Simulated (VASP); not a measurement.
**HgSb with PBEsol + D3(BJ): from relaxation to properties**

Wanted: the relaxed cell of HgSb and its properties. The steps: full relaxation (PBEsol + D3(BJ)), second relaxation, single point with fields (PBEsol + D3(BJ)), bands along the symmetry lines (PBEsol + D3(BJ)), total and projected DOS (PBEsol + D3(BJ)), optical spectrum (PBEsol + D3(BJ)), zone-centre phonons (PBEsol + D3(BJ)) and bands along the symmetry lines (PBEsol + D3(BJ)), changed input. The cell is invented: it takes the structure of COD entry 1537926, LaHg (space group 221 there), with some of its atoms replaced by other elements, volume scaled by an estimate. It may not be a known or stable phase. The atoms of the start are displaced at random from the sites of a Pm-3m cell.

Program: VASP 6.6.1. Level of theory: PBEsol with D3(BJ); plane waves and PAW (Hg, Sb); invented cell. Results are calculated unless marked as measured.

## 1. The starting structure

Before any relaxation, the start is as follows. It takes space group P1 (No. 1, triclinic). The conventional cell has a = 3.498 Å, b = 3.498 Å, c = 3.498 Å, α = 90.00°, β = 90.00°, γ = 90.00°. Nearest to Hg lie 8 Sb at 2.99 to 3.07 Å. Nearest to Sb lie 8 Hg at 2.99 to 3.07 Å. It derives from LaHg. it takes the structure of COD entry 1537926, LaHg (space group 221 there), with some of its atoms replaced by other elements, volume scaled by an estimate. Farther neighbours are not listed.

Coordinates:

```cif
data_structure
_symmetry_space_group_name_H-M 'P1'
_symmetry_Int_Tables_number 1
_cell_length_a 3.4979
_cell_length_b 3.4979
_cell_length_c 3.4979
_cell_angle_alpha 90.000
_cell_angle_beta 90.000
_cell_angle_gamma 90.000
_cell_volume 42.80
loop_
_atom_site_label
_atom_site_type_symbol
_atom_site_symmetry_multiplicity
_atom_site_Wyckoff_symbol
_atom_site_fract_x
_atom_site_fract_y
_atom_site_fract_z
_atom_site_occupancy
Hg1 Hg 1 a 0.00366 0.99504 0.99377 1
Sb1 Sb 1 a 0.50038 0.50262 0.50346 1
```

## 2. Full relaxation (PBEsol + D3(BJ))

Properties are meant for the cell that this level of theory prefers, so cell and atoms are relaxed first (ISIF = 3) until forces and stress are small; EDIFFG sets the threshold. PBEsol restores the gradient expansion of exchange and is tuned for the cells of solids. A dispersion term adds the long-range attraction that semilocal functionals lack. D3 with Becke-Johnson damping keeps a finite attraction at short range.

INCAR

```
SYSTEM = HgSb
PREC = Accurate
ENCUT = 400
EDIFF = 1E-06
NELM = 100
ISMEAR = -1
SIGMA = 0.05
LREAL = .FALSE.
ALGO = Normal
GGA = PS
IVDW = 12
NBANDS = 14
LORBIT = 11
LWAVE = .FALSE.
LCHARG = .FALSE.
IBRION = 2
NSW = 60
ISIF = 3
EDIFFG = -0.01
```

POSCAR

```
HgSb
1.0
    3.4978650000      0.0000000000      0.0000000000
    0.0000000000      3.4978650000      0.0000000000
    0.0000000000      0.0000000000      3.4978650000
Hg Sb
1 1
Direct
    0.0036600000     -0.0049600000     -0.0062280000
    0.5003800000      0.5026190000      0.5034580000
```

KPOINTS

```
Automatic mesh
0
Gamma
6 6 6
0 0 0
```

The projector-augmented-wave data sets are Hg and Sb (PBE family, release 64).

Run with:

```sh
mpirun -np 1 vasp_std
```

What it wrote:

```text
[banner, memory and clock lines left out]
running    1 mpi-ranks, on    1 nodes
 distrk:  each k-point on    1 cores,    1 groups
 distr:  one band on    1 cores,    1 groups

 POSCAR found type information on POSCAR HgSb
 POSCAR found :  2 types and       2 ions
|                                                                             |
|               ----> ADVICE to this user running VASP <----                  |
|                                                                             |
|     You enforced a specific xc type in the INCAR file but a different       |
|     [... a line on the potential file left out ...]
|     I HOPE YOU KNOW WHAT YOU ARE DOING!                                     |
|                                                                             |

 LDA part: xc-table for (Slater+PW92), standard interpolation
 POSCAR, INCAR and KPOINTS ok, starting setup
 FFT: planning ... GRIDC
 FFT: planning ... GRID_SOFT
 FFT: planning ... GRID
 WAVECAR not read
 entering main loop
       N       E                     dE             d eps       ncg     rms          rms(c)
DAV:   1     0.857718613730E+02    0.85772E+02   -0.65208E+03  3240   0.860E+02
DAV:   2    -0.236721375363E+01   -0.88139E+02   -0.83251E+02  3706   0.232E+02
DAV:   3    -0.464965478398E+01   -0.22824E+01   -0.22720E+01  3796   0.401E+01
DAV:   4    -0.465930410987E+01   -0.96493E-02   -0.96402E-02  3538   0.270E+00
DAV:   5    -0.465939039224E+01   -0.86282E-04   -0.86282E-04  3748   0.260E-01    0.720E+00
DAV:   6    -0.446857707754E+01    0.19081E+00   -0.45734E-01  3340   0.974E+00    0.572E+00
DAV:   7    -0.445889548226E+01    0.96816E-02   -0.54730E-02  3436   0.186E+00    0.269E+00
DAV:   8    -0.445604025198E+01    0.28552E-02   -0.57244E-03  3214   0.100E+00    0.149E-01
DAV:   9    -0.445594213861E+01    0.98113E-04   -0.73101E-04  3598   0.386E-01    0.290E-02
DAV:  10    -0.445592890526E+01    0.13233E-04   -0.59866E-05  3208   0.117E-01    0.123E-02
DAV:  11    -0.445592990458E+01   -0.99932E-06   -0.11020E-05  3628   0.330E-02    0.253E-03
DAV:  12    -0.445592950815E+01    0.39643E-06   -0.91781E-07  2358   0.110E-02
   1 F= -.55577579E+01 E0= -.55536814E+01  d E =-.555776E+01
 curvature:   0.00 expect dE= 0.000E+00 dE for cont linesearch  0.000E+00
 trial: gam= 0.00000 g(F)=  0.142E-02 g(S)=  0.528E+00 ort = 0.000E+00 (trialstep = 0.100E+01)
 search vector abs. value=  0.530E+00
 bond charge predicted
       N       E                     dE             d eps       ncg     rms          rms(c)
DAV:   1    -0.959921600930E+01   -0.51433E+01   -0.10696E+02  3346   0.127E+02    0.298E+01
DAV:   2    -0.527807684234E+01    0.43211E+01   -0.10964E+01  3160   0.432E+01    0.113E+01
DAV:   3    -0.485871612329E+01    0.41936E+00   -0.80521E-01  3352   0.942E+00    0.101E+01
DAV:   4    -0.470510209808E+01    0.15361E+00   -0.14749E-01  3136   0.304E+00    0.267E+00
DAV:   5    -0.469692856295E+01    0.81735E-02   -0.15164E-02  3640   0.114E+00    0.638E-01
DAV:   6    -0.469653240439E+01    0.39616E-03   -0.18246E-03  3250   0.358E-01    0.269E-01
DAV:   7    -0.469651243697E+01    0.19967E-04   -0.20162E-04  3736   0.122E-01    0.213E-02
DAV:   8    -0.469651990753E+01   -0.74706E-05   -0.19960E-05  3460   0.394E-02    0.227E-02
DAV:   9    -0.469651945730E+01    0.45023E-06   -0.15550E-06  2478   0.154E-02
   2 F= -.55996677E+01 E0= -.55946436E+01  d E =-.419097E-01
[... from here on, the cycles between the ionic steps are left out ...]
   3 F= -.56862117E+01 E0= -.56823938E+01  d E =-.128454E+00
   4 F= -.56862177E+01 E0= -.56824197E+01  d E =-.128460E+00
   5 F= -.56865068E+01 E0= -.56827007E+01  d E =-.289065E-03
   6 F= -.56871204E+01 E0= -.56833004E+01  d E =-.902753E-03
   7 F= -.56872355E+01 E0= -.56834105E+01  d E =-.101777E-02
   8 F= -.56873660E+01 E0= -.56835388E+01  d E =-.114827E-02
   9 F= -.56872825E+01 E0= -.56834179E+01  d E =0.834981E-04
 trial-energy change:    0.000083  1 .order    0.000068   -0.000176    0.000312
 step:   0.6607(harm=  0.7480)  dis= 0.00018  next Energy=    -5.687394 (dE=-0.276E-04)
 bond charge predicted
       N       E                     dE             d eps       ncg     rms          rms(c)
DAV:   1    -0.469555504910E+01    0.15520E-02   -0.33745E-02  3700   0.204E+00    0.271E-01
DAV:   2    -0.469423703130E+01    0.13180E-02   -0.35235E-03  3298   0.865E-01    0.102E-01
DAV:   3    -0.469413138150E+01    0.10565E-03   -0.26029E-04  3556   0.156E-01    0.880E-02
DAV:   4    -0.469410631028E+01    0.25071E-04   -0.46895E-05  3214   0.645E-02    0.692E-03
DAV:   5    -0.469410507482E+01    0.12355E-05   -0.10480E-05  3568   0.421E-02    0.718E-03
DAV:   6    -0.469410521061E+01   -0.13579E-06   -0.11867E-06  1756   0.124E-02
  10 F= -.56873945E+01 E0= -.56835566E+01  d E =-.285815E-04
 curvature:  -0.39 expect dE=-0.444E-05 dE for cont linesearch -0.779E-08
 trial: gam= 0.12074 g(F)=  0.464E-07 g(S)=  0.114E-04 ort = 0.133E-05 (trialstep = 0.179E+01)
 search vector abs. value=  0.131E-04
 reached required accuracy - stopping structural energy minimisation
```

Elapsed: 86 s, on 1 MPI rank of Intel Xeon Platinum 8488C (Sapphire Rapids), shared host; peak memory 0.19 GiB.

Lines that name or quote the potential files are left out of all logs, and their timing lines are given in words.

From OUTCAR (step 2):

```text
ion  position               nearest neighbor table
   1  0.004  0.995  0.994-   2 2.99   2 3.00   2 3.02   2 3.03   2 3.03   2 3.04   2 3.06   2 3.07

  LATTYP: Found a simple cubic cell.
 ALAT       =     3.4978650000

 Subroutine GETGRP returns: Found  1 space group operations
 (whereof  1 operations were pure point group operations)

The static configuration has the point symmetry C_1 .

 Found    112 irreducible k-points:

   k-points           NKPTS =    112   k-points in BZ     NKDIM =    112   number of bands    NBANDS=     14

   dimension x,y,z NGX =    24 NGY =   24 NGZ =   24
   dimension x,y,z NGXF=    48 NGYF=   48 NGZF=   48

   ENCUT  =  400.0 eV  29.40 Ry    5.42 a.u.   5.70  5.70  5.70*2*pi/ulx,y,z

   NELECT =      17.0000    total number of electrons

 k-points in reciprocal lattice and weights: Automatic mesh
   0.00000000  0.00000000  0.00000000       0.005
   0.16666667  0.00000000  0.00000000       0.009
   0.00000000  0.16666667  0.00000000       0.009
   0.00000000  0.00000000  0.16666667       0.009
   0.33333333  0.00000000  0.00000000       0.009
   0.00000000  0.33333333  0.00000000       0.009
   0.00000000  0.00000000  0.33333333       0.009
   0.50000000  0.00000000  0.00000000       0.005
   0.00000000  0.50000000  0.00000000       0.005
[...]
0.50000000  0.33333333  0.50000000       0.009
   0.50000000  0.50000000  0.50000000       0.005

 Edisp (eV)   -0.99018

 average (electrostatic) potential at core
       1 -36.9617       2 -86.4095

 E-fermi :   6.5259

 k-point     1 :       0.0000    0.0000    0.0000
  band No.  band energies     occupation
    ...
      6      -0.3936      2.00000
      7       5.5874      2.00000
      8       6.2296      1.99468
      9       6.2353      1.99404
     10       6.2443      1.99286
     11      12.1486      0.00000
     12      12.1527      0.00000
     13      17.8774      0.00000
     14      17.9009      0.00000

 k-point     2 :       0.1667    0.0000    0.0000
  band No.  band energies     occupation
    ...
      3      -0.9977      2.00000
      4      -0.5045      2.00000
      5      -0.5027      2.00000
      6      -0.3903      2.00000
      7       3.2688      2.00000
      8       6.6992      0.06063
      9       6.7069      0.05214
     10       7.6915      0.00000
     11      12.1805      0.00000
     12      13.6821      0.00000
    ...

 k-point     3 :       0.0000    0.1667    0.0000
  band No.  band energies     occupation
    ...
      3      -0.9976      2.00000
      4      -0.5043      2.00000
      5      -0.5029      2.00000
      6      -0.3908      2.00000
      7       3.2730      2.00000
      8       6.6938      0.06727
      9       6.7060      0.05311
     10       7.6899      0.00000
     11      12.1789      0.00000
     12      13.6887      0.00000
    ...

 Edisp (eV)   -0.99329

  Total      -0.01084    -0.00563    -0.00157     0.00377    -0.01109     0.00485
  in kB      -0.36763    -0.19093    -0.05306     0.12776    -0.37614     0.16434
  external pressure =       -0.20 kB  Pullay stress =        0.00 kB

  energy-cutoff  :      400.00
  volume of cell :       47.25
      direct lattice vectors                 reciprocal lattice vectors
     3.616491241 -0.000574651 -0.000733627     0.276511126  0.000043930  0.000056114
    -0.000574694  3.615180603  0.001669492     0.000043927  0.276611420 -0.000127771
    -0.000733714  0.001669569  3.614209172     0.000056107 -0.000127765  0.276685772

 POSITION                                       TOTAL-FORCE (eV/Angst)
 -----------------------------------------------------------------------------------
      0.00603      3.61250      3.61069        -0.000102      0.000372      0.000576
      1.81487      1.80402      1.80275         0.000102     -0.000372     -0.000576
 -----------------------------------------------------------------------------------
    total drift:                               -0.000042      0.000053      0.000071

  FREE ENERGIE OF THE ION-ELECTRON SYSTEM (eV)
  ---------------------------------------------------
  free  energy   TOTEN  =        -5.6873945416 eV

  energy  without entropy=       -5.6797186710  energy(sigma->0) =       -5.68355661

 reached required accuracy - stopping structural energy minimisation

 total charge
# of ion       s       p       d       tot
------------------------------------------
    1        0.870   0.330   9.314  10.514
    2        1.262   1.041   0.037   2.341
--------------------------------------------------
tot          2.132   1.371   9.352  12.855

[... 3 further parts left out ...]
```

CONTCAR:

```
HgSb
   1.00000000000000
     3.6164912414219073   -0.0005746513478948   -0.0007336266532967
    -0.0005746937659026    3.6151806033440050    0.0016694921181305
    -0.0007337143466485    0.0016695688796572    3.6142091722000300
  Hg              Sb
     1     1
Direct
     0.0020288208993975    0.9987967029037510    0.9985642132534893
     0.5020111791006060    0.4988622970962548    0.4986657867465126
```

This run has no spin polarisation. Its electron count is odd, so without a moment it is a metal by construction. The k-mesh is coarse for a metal. The PAW data sets were made with PBE, which is usual practice but a small mismatch for other functionals. After so large a change of volume the plane waves of the start cell no longer fit, so the final stress carries a basis-set error.

Step by step:

| step | energy less that of the first step (eV) | largest force (eV/Å) | pressure (GPa) | volume (Å³) |
| --- | --- | --- | --- | --- |
| 1 | 0.0000 | 0.1214 | 10.12 | 42.80 |
| 2 | -0.0419 | 0.0263 | -5.66 | 51.72 |
| 3 | -0.1285 | 0.0593 | -0.10 | 47.32 |
| 4 | -0.1285 | 0.0603 | 0.07 | 47.22 |
| 5 | -0.1287 | 0.0519 | 0.06 | 47.22 |
| 6 | -0.1294 | 0.0284 | 0.07 | 47.20 |
| 7 | -0.1295 | 0.0182 | 0.12 | 47.17 |
| 8 | -0.1296 | 0.0014 | 0.10 | 47.19 |
| 9 | -0.1295 | 0.0008 | -0.23 | 47.39 |
| 10 | -0.1296 | 0.0007 | -0.02 | 47.25 |

| cell as run | before | after | change |
| --- | --- | --- | --- |
| a (Å) | 3.498 | 3.616 | +3.4 % |
| b (Å) | 3.498 | 3.615 | +3.4 % |
| c (Å) | 3.498 | 3.614 | +3.3 % |
| α (°) | 90.00 | 89.95 | -0.1 % |
| β (°) | 90.00 | 90.02 | +0.0 % |
| γ (°) | 90.00 | 90.02 | +0.0 % |
| volume (Å³/atom) | 21.40 | 23.63 | +10.4 % |

The atoms that moved most (Å, as changes of fractional coordinates times the final cell):

| atom | dx | dy | dz | length |
| --- | --- | --- | --- | --- |
| Hg1 | -0.006 | 0.014 | 0.017 | 0.023 |
| Sb2 | 0.006 | -0.014 | -0.017 | 0.023 |

The relaxed structure:

```xyz
2
Lattice="3.6165 -0.0006 -0.0007 -0.0006 3.6152 0.0017 -0.0007 0.0017 3.6142" Properties=species:S:1:pos:R:3 pbc="T T T"
Hg    0.0073   -0.0044   -0.0052
Sb    1.8149    1.8040    1.8027
```

Numbers from this step:

- electrons: 17
- bands: 14
- irreducible k-points: 112
- symmetry operations: 1
- free energy (TOTEN): -5.687 eV
- energy at zero smearing: -5.684 eV
- Fermi energy: 6.526 eV
- pressure: -0.02039 GPa
- metallic: yes
- SCF cycles over all ionic steps: 65

It ends with a largest force of 0.001 eV/Å and a pressure of -0.02 GPa.

(Continued in part 2 of 4.)

[Lines on the potential files, build, host, timing and source positions are cut from VASP's logs without a mark.]

[Logs are printed without paths, hosts, clocks, repeated set-up lines and the standing remarks that a program may print on its own settings, such as how far it seeks lower states.]

[Hosts, paths, dates, database ids (printed as entryN), source tags and the programs' standing remarks are cut or masked in the printed files.]

[A measured line is paired with the nearest computed mode of its activity, which favours agreement.]

[In band tables of VASP the shares of atoms and orbitals are scaled to a sum of 1 inside the atoms' spheres.]
